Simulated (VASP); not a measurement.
# LiGeN (P1) in VASP: density of states with PBE

Aim: the density of states of LiGeN with PBE.

Everything below comes from runs of VASP 6.6.1. Logs are shortened: lines on timing, memory, paths and dates and some standing lists are left out, and cuts for length are marked.

### Step 1. The crystal as given

The typed cell holds 12 atoms: a = 4.730 Å, b = 6.023 Å, c = 6.023 Å, α = 60.01°, β = 89.86°, γ = 89.84°.

The cell was built by a generator and needn't be a form met in nature.

### Step 2. Density of states, PBE

POSCAR reads:

```
LiGeN                                   
1.0
    4.7163039436     -0.1490591403     -0.3262251374
    0.2098521346      6.0195930775      0.0326012663
    0.4697195852      2.9679518687      5.2203319922
  Li              Ge              N             
     4     4     4
Direct
     0.0102747724306318    0.4618673166971206    0.0778598668067642
     0.0102976710265401    0.4621218384581086    0.5777793458520039
     0.0103142404958524    0.9620588032762459    0.5778957616119779
     0.0103056642406594    0.9619358877073388    0.0777990547713630
     0.5302656199691250    0.7964544459223866    0.4118282445975149
     0.5303039818446573    0.7964541630185626    0.9118077117002233
     0.5302555754459874    0.2964581590727680    0.9118141971014018
     0.5302758458114254    0.2964408709961968    0.4118279692101317
     0.7430375242713486    0.6294299553178446    0.7449249856289968
     0.7429923065366778    0.6294241457555177    0.2449343006739698
     0.7430053374212269    0.1294041520707556    0.2449323155662667
     0.7430325805058831    0.1294439117071590    0.7449358564793784
```

INCAR.step1 reads:

```
PREC     = Accurate       # precision mode
ENCUT    = 520            # plane-wave cutoff, eV
EDIFF    = 1E-6           # SCF threshold, eV
ISMEAR   = 0              # smearing method
SIGMA    = 0.1            # smearing width, eV
LREAL    = False          # projectors in reciprocal space
LASPH    = True           # aspherical terms in the spheres
NELM     = 100            # most SCF steps
ALGO     = Normal         # electronic algorithm
ISIF     = 2              # what is computed and relaxed
LWAVE    = False          # write WAVECAR
LCHARG   = True           # write CHGCAR
GGA      = PE             # functional
KPAR     = 8
```

KPOINTS.step1 reads:

```
Automatic mesh
0
Gamma
  6 6 6
```

INCAR.step2 reads:

```
PREC     = Accurate       # precision mode
ENCUT    = 520            # plane-wave cutoff, eV
EDIFF    = 1E-6           # SCF threshold, eV
ISMEAR   = -5             # smearing method
SIGMA    = 0.1            # smearing width, eV
LREAL    = False          # projectors in reciprocal space
LASPH    = True           # aspherical terms in the spheres
NELM     = 100            # most SCF steps
ALGO     = Normal         # electronic algorithm
ISIF     = 2              # what is computed and relaxed
LWAVE    = False          # write WAVECAR
LCHARG   = False          # write CHGCAR
GGA      = PE             # functional
LORBIT   = 10             # projections on sites
KPAR     = 8            
NEDOS    = 2001           # points of the DOS
ICHARG   = 11             # starting density
```

KPOINTS.step2 reads:

```
Automatic mesh
0
Gamma
  9 9 9
```

Potentials or basis: VASP PAW PBE potentials, release 64 (Li_sv, Ge_d, N).

Run with:

```bash
> cat potpaw_PBE.64/Li_sv/POTCAR potpaw_PBE.64/Ge_d/POTCAR potpaw_PBE.64/N/POTCAR > POTCAR
> cp INCAR.step1 INCAR
> cp KPOINTS.step1 KPOINTS
> mpirun -np 8 vasp_std > vasp.out
> cp INCAR.step2 INCAR
> cp KPOINTS.step2 KPOINTS
> mpirun -np 8 vasp_std > vasp.out
```

OUTCAR:

```text
PREC = Accurate
   ENCUT = 520
   EDIFF = 1E-6
   ISMEAR = -5
   LREAL = False
   LASPH = True
   NELM = 100
   ISIF = 2
   GGA = PE
   LORBIT = 10
   ICHARG = 11

 ion  position               nearest neighbor table
   1  0.010  0.462  0.078-  11 2.15   9 2.15  10 2.15
   2  0.010  0.462  0.578-  12 2.15  10 2.15   9 2.15
   3  0.010  0.962  0.578-   9 2.15  11 2.15  12 2.15
   4  0.010  0.962  0.078-  10 2.15  12 2.15  11 2.15
   5  0.530  0.796  0.412-  10 2.01  11 2.01   9 2.01
   6  0.530  0.796  0.912-   9 2.01  10 2.01  12 2.01
   7  0.530  0.296  0.912-  12 2.01  11 2.01   9 2.01
   8  0.530  0.296  0.412-  11 2.01  10 2.01  12 2.01
   9  0.743  0.629  0.745-   6 2.01   5 2.01   7 2.01   3 2.15   1 2.15   2 2.15
  10  0.743  0.629  0.245-   5 2.01   6 2.01   8 2.01   4 2.15   2 2.15   1 2.15
  11  0.743  0.129  0.245-   8 2.01   5 2.01   7 2.01   1 2.15   3 2.15   4 2.15
  12  0.743  0.129  0.745-   7 2.01   8 2.01   6 2.01   2 2.15   4 2.15   3 2.15

  LATTYP: Found a triclinic cell.
 ALAT       =    10.4338464985
 B/A-ratio  =     0.5773837668
 C/A-ratio  =     2.0517864571
 COS(alpha) =     0.0000821953
 COS(beta)  =     0.4876385350
 COS(gamma) =     0.8660705647

  Lattice vectors:

 A1 = (   0.0500153160,  -9.0712342863,   5.1551294596)
 A2 = (   0.2598674506,  -3.0516412088,   5.1877307259)
 A3 = (  -6.0754473832, -17.8260307521, -10.1796413796)

Analysis of symmetry for initial positions (statically):
=====================================================================
 Subroutine PRICEL returns:
 Original cell was already a primitive cell.

 Routine SETGRP: Setting up the symmetry group for a
 triclinic supercell.

 Subroutine GETGRP returns: Found  1 space group operations
 (whereof  1 operations were pure point group operations)
 out of a pool of  2 trial point group operations.

The static configuration has the point symmetry C_1 .

Analysis of symmetry for dynamics (positions and initial velocities):
=====================================================================
 Subroutine PRICEL returns:
 Original cell was already a primitive cell.

 Routine SETGRP: Setting up the symmetry group for a
 triclinic supercell.

 Subroutine GETGRP returns: Found  1 space group operations
 (whereof  1 operations were pure point group operations)
 out of a pool of  2 trial point group operations.

The dynamic configuration has the point symmetry C_1 .

 Subroutine INISYM returns: Found  1 space group operations
 (whereof  1 operations are pure point group operations),
 and found     1 'primitive' translations

----------------------------------------------------------------------------------------

                                     Primitive cell

  volume of cell :     148.6303

  direct lattice vectors                    reciprocal lattice vectors
     4.716303944 -0.149059140 -0.326225137     0.210774727 -0.007267591 -0.014833378
     0.209852135  6.019593077  0.032601266    -0.001278893  0.166681378 -0.094649457
     0.469719585  2.967951869  5.220331992     0.013179566 -0.001495095  0.191222833

  length of vectors
     4.729922236  6.023338076  6.023391146     0.211420985  0.191684212  0.191682310

  position of ions in fractional coordinates (direct lattice)
     0.010274772  0.461867317  0.077859867
     0.010297671  0.462121838  0.577779346
     0.010314240  0.962058803  0.577895762
     0.010305664  0.961935888  0.077799055
     0.530265620  0.796454446  0.411828245
     0.530303982  0.796454163  0.911807712
     0.530255575  0.296458159  0.911814197
     0.530275846  0.296440871  0.411827969
     0.743037524  0.629429955  0.744924986
     0.742992307  0.629424146  0.244934301
     0.743005337  0.129404152  0.244932316
     0.743032581  0.129443912  0.744935856

  ion indices of the primitive-cell ions
   primitive index   ion index
                 1           1
                 2           2
                 3           3
                 4           4
                 5           5
                 6           6
                 7           7
                 8           8
                 9           9
                10          10
                11          11
                12          12

----------------------------------------------------------------------------------------

 KPOINTS: Automatic mesh

Automatic generation of k-mesh.
 Grid dimensions read from file:
 generate k-points for:    9    9    9

 Generating k-lattice:

  Cartesian coordinates                     Fractional coordinates (reciprocal lattice)
     0.023419414 -0.000807510 -0.001648153     0.111111111  0.000000000  0.000000000
    -0.000142099  0.018520153 -0.010516606     0.000000000  0.111111111 -0.000000000
     0.001464396 -0.000166122  0.021246981     0.000000000  0.000000000  0.111111111

  Length of vectors
     0.023491221  0.021298246  0.021298034

  Shift w.r.t. Gamma in fractional coordinates (k-lattice)
     0.000000000  0.000000000  0.000000000

 TETIRR: Found   2184 inequivalent tetrahedra from     4374

 Subroutine IBZKPT returns following result:
 ===========================================

 Found    365 irreducible k-points:

 Following reciprocal coordinates:
            Coordinates               Weight
  0.000000  0.000000  0.000000      1.000000
  0.111111 -0.000000 -0.000000      2.000000
  0.222222 -0.000000  0.000000      2.000000
  0.333333 -0.000000  0.000000      2.000000
  0.444444 -0.000000  0.000000      2.000000
 -0.000000  0.111111  0.000000      2.000000
[... 16 lines left out ...]
 -0.111111  0.222222 -0.000000      2.000000
 -0.000000  0.333333  0.000000      2.000000
 [... further k-points ...]
   k-points           NKPTS =    365   k-points in BZ     NKDIM =    365   number of bands    NBANDS=     52
   number of dos      NEDOS =   2001   number of ions     NIONS =     12
   total plane-waves  NPLWV =  82944
   dimension x,y,z NGX =    36 NGY =   48 NGZ =   48
   dimension x,y,z NGXF=    72 NGYF=   96 NGZF=   96
   ions per type =               4   4   4
   NGX,Y,Z   is equivalent  to a cutoff of  12.65, 13.25, 13.25 a.u.
   NGXF,Y,Z  is equivalent  to a cutoff of  25.31, 26.50, 26.50 a.u.
 SYSTEM =  unknown system
   PREC   = accura    normal or accurate (medium, high low for compatibility)
   ISTART =      0    job   : 0-new  1-cont  2-samecut
   ICHARG =     11    charge: 1-file 2-atom 10-const
   ISPIN  =      1    spin polarized calculation?
   LNONCOLLINEAR =      F non collinear calculations
   LSORBIT =      F    spin-orbit coupling
   LASPH  =      T    aspherical Exc in radial PAW
   ENCUT  =  520.0 eV  38.22 Ry    6.18 a.u.   8.79 11.20 11.20*2*pi/ulx,y,z
   NELM   =    100;   NELMIN=  2; NELMDL=  0     # of ELM steps
   EDIFF  = 0.1E-05   stopping-criterion for ELM
   LREAL  =      F    real-space projection
   EDIFFG = 0.1E-04   stopping-criterion for IOM
   NSW    =      0    number of steps for IOM
   IBRION =     -1    ionic relax: 0-MD 1-quasi-New 2-CG
   NFREE  =      0    steps in history (QN), initial steepest desc. (CG)
   ISIF   =      2    stress and relaxation
   ISYM   =      2    0-nonsym 1-usesym 2-fastsym
   POTIM  = 0.5000    time-step for ionic-motion
   TEBEG  =    0.0;   TEEND  =   0.0 temperature during run
   PSTRESS=    0.0 pullay stress
   NELECT =      88.0000    total number of electrons
   NUPDOWN=      -1.0000    fix difference up-down
   EMIN   =  10.00;   EMAX   =-10.00  energy-range for DOS
   EFERMI =   0.00;   METHOD = LEGACY
   ISMEAR =    -5;   SIGMA  =   0.10  broadening in eV -4-tet -1-fermi 0-gaus
   EFERMI_NEDOS =   21; number of points for ismear=-14 and -15
   IALGO  =     38    algorithm
   IMIX   =      4    mixing-type and parameters
     AMIX     =   0.40;   BMIX     =  1.00
     AMIX_MAG =   1.60;   BMIX_MAG =  1.00
  volume/ion in A,a.u.               =      12.39        83.58
  Fermi-wavevector in a.u.,A,eV,Ry     =   1.374675  2.597758 25.711342  1.889730
  Thomas-Fermi vector in A             =   2.500080
   LORBIT       =     10    0 simple, 1 ext, 2 COOP (PROOUT), +10 PAW based schemes
   GGA     = PE    functional components
   LHFCALC =     F    Hartree Fock is set to
   AEXX    =    0.0000 exact exchange contribution
   IVDW    =     0    specifies the selected vdW correction
   LEPSILON=     F    determine dielectric tensor
   LRPA    =     F    only Hartree local field effects (RPA)
 non-spin polarized calculation
 Fermi weights with tetrahedron method with Bloechl corrections
  energy-cutoff  :      520.00
  volume of cell :      148.63
 maximum number of plane-waves:      4032

 number of electron      88.0000005 magnetization

 Free energy of the ion-electron system (eV)
  ---------------------------------------------------
  ext. energy  EPLUGINS =         0.00000000
  ---------------------------------------------------
  free energy    TOTEN  =       -62.75933172 eV

  energy without entropy =      -62.75933172  energy(sigma->0) =      -62.75933172

 E-fermi :   4.4824     XC(G=0): -10.3757

 val. band max:        4.4667448242   @ k =  -0.4444  -0.4444   0.4444
 cond. band min:       5.7594341334   @ k =   0.0000   0.0000   0.0000
 fundamental gap:      1.2926893092
 Fermi energy:         4.4823525957

 k-point     1 :       0.0000    0.0000    0.0000
  band No.  band energies     occupation
      1     -40.5638      2.00000
      2     -40.5477      2.00000
      3     -40.5475      2.00000
      4     -40.5474      2.00000
      5     -19.5026      2.00000
      6     -19.5025      2.00000
[... 44 lines left out ...]
     51       9.7077      0.00000
     52      10.6530      0.00000
[... 1263 lines left out ...]
     51       9.7468      0.00000
     52      10.7024      0.00000

 [... further k-points ...]
[... 5 lines left out ...]
  --------------------------------------------------------------------------------------
  -------------------------------------------------------------------------------------
  Total       -0.1600731     -0.1251029     -0.1309607     -0.0144699     -0.0000911     -0.0054833
  in kB       -1.7255259     -1.3485611     -1.4117057     -0.1559800     -0.0009821     -0.0591079
  external PRESSURE =      -1.4952642 kB  Pullay stress =       0.0000000 kB

 VOLUME and BASIS-vectors are now :
 -----------------------------------------------------------------------------
  energy-cutoff  :      520.00
  volume of cell :      148.63
      direct lattice vectors                 reciprocal lattice vectors
     4.716303944 -0.149059140 -0.326225137     0.210774727 -0.007267591 -0.014833378
     0.209852135  6.019593077  0.032601266    -0.001278893  0.166681378 -0.094649457
     0.469719585  2.967951869  5.220331992     0.013179566 -0.001495095  0.191222833

 POSITION                                       TOTAL-FORCE (eV/Angst)
 -----------------------------------------------------------------------------------
      0.18196      3.00981      0.41816         0.000141      0.003968      0.000824
      0.41694      4.49507      3.02791        -0.000115      0.002193      0.001485
      0.52198      7.50483      3.04481        -0.000064      0.001931      0.000361
      0.28701      6.01983      0.43414        -0.000291      0.003761      0.001516
      2.86148      5.93758      2.00286         0.004205     -0.002123     -0.001156
      3.09651      7.42148      4.61291         0.003253     -0.001583     -0.000248
      2.99136      4.41174      4.59666         0.005296     -0.002097     -0.000703
      2.75659      2.92770      1.98655         0.004114     -0.001532     -0.001049
      3.98638      5.88906      3.66688        -0.004652     -0.001034      0.000488
      3.75131      4.40508      1.05678        -0.003335     -0.001878     -0.000632
      3.64644      1.39516      1.04046        -0.004039     -0.000127     -0.000368
      3.88144      2.87938      3.65064        -0.004513     -0.001479     -0.000519
 -----------------------------------------------------------------------------------
    total drift:                               -0.004211      0.000040      0.001232

  FREE ENERGIE OF THE ION-ELECTRON SYSTEM (eV)
  ---------------------------------------------------
  free  energy   TOTEN  =       -62.7593317239 eV

  energy  without entropy=      -62.7593317239  energy(sigma->0) =      -62.75933172

 total charge

# of ion       s       p       d       tot
------------------------------------------
    1        2.019   0.053   0.000   2.072
    2        2.019   0.053   0.000   2.072
    3        2.019   0.053   0.000   2.072
    4        2.019   0.053   0.000   2.072
    5        1.146   1.118  10.134  12.398
    6        1.146   1.118  10.134  12.398
    7        1.146   1.118  10.134  12.398
    8        1.146   1.118  10.134  12.398
    9        1.248   2.448   0.000   3.696
   10        1.248   2.448   0.000   3.696
   11        1.248   2.448   0.000   3.696
   12        1.248   2.448   0.000   3.696
--------------------------------------------------
tot         17.653  14.472  40.537  72.663
```

It took 4.4 min on 8 MPI ranks of AMD EPYC 9R45 (Zen 5), shared host; peak memory 1.8 GiB.

Results:

```
Valence electrons inside the program's atomic spheres : Li 2.07; Ge 12.40; N 3.70
```

States per cell in windows of 0.5 eV (zero at the valence-band top; states under -8 eV left out):
```
from (eV)  total  N11_p  N10_p  N12_p  N9_p  Ge5_p  Ge8_p
     -8.0   2.42   0.11   0.12   0.11  0.11   0.03   0.03
     -7.5   1.79   0.06   0.06   0.06  0.06   0.02   0.02
     -7.0   2.59   0.07   0.07   0.07  0.07   0.02   0.02
     -6.5   0.03   0.00   0.00   0.00  0.00   0.00   0.00
     -6.0   0.00   0.00   0.00   0.00  0.00   0.00   0.00
     -5.5   0.47   0.04   0.04   0.04  0.04   0.03   0.03
     -5.0   1.29   0.09   0.10   0.10  0.09   0.06   0.06
     -4.5   3.29   0.24   0.24   0.25  0.25   0.14   0.14
     -4.0   2.27   0.19   0.19   0.19  0.19   0.09   0.09
     -3.5   2.81   0.27   0.28   0.28  0.28   0.10   0.10
     -3.0   2.47   0.28   0.28   0.28  0.28   0.09   0.09
     -2.5   1.46   0.17   0.18   0.18  0.17   0.05   0.05
     -2.0   1.59   0.19   0.18   0.18  0.18   0.04   0.04
     -1.5   2.47   0.23   0.23   0.23  0.23   0.08   0.08
     -1.0   3.76   0.23   0.23   0.23  0.23   0.16   0.16
     -0.5   2.21   0.18   0.18   0.18  0.18   0.08   0.09
      0.0   0.00   0.00   0.00   0.00  0.00   0.00   0.00
      0.5   0.00   0.00   0.00   0.00  0.00   0.00   0.00
      1.0   0.04   0.00   0.00   0.00  0.00   0.00   0.00
      1.5   0.46   0.01   0.01   0.01  0.01   0.01   0.01
      2.0   1.03   0.04   0.04   0.04  0.04   0.03   0.03
      2.5   2.24   0.09   0.09   0.09  0.09   0.07   0.07
      3.0   1.22   0.04   0.04   0.04  0.04   0.05   0.05
      3.5   1.18   0.03   0.03   0.03  0.03   0.04   0.04
      4.0   1.59   0.05   0.05   0.05  0.05   0.05   0.05
      4.5   2.10   0.08   0.08   0.08  0.08   0.05   0.05
      5.0   2.86   0.10   0.10   0.10  0.10   0.07   0.07
      5.5   2.32   0.09   0.09   0.09  0.09   0.08   0.08
      6.0   0.57   0.02   0.02   0.02  0.02   0.03   0.03
      6.5   0.36   0.01   0.01   0.01  0.01   0.02   0.02
      7.0   0.08   0.00   0.00   0.00  0.00   0.01   0.01
      7.5   0.00   0.00   0.00   0.00  0.00   0.00   0.00
```

Caveat: the cutoff is under 1.25 times the usual one of these potentials, so pressure, stress and relaxed cells hold a basis-set (Pulay) error.
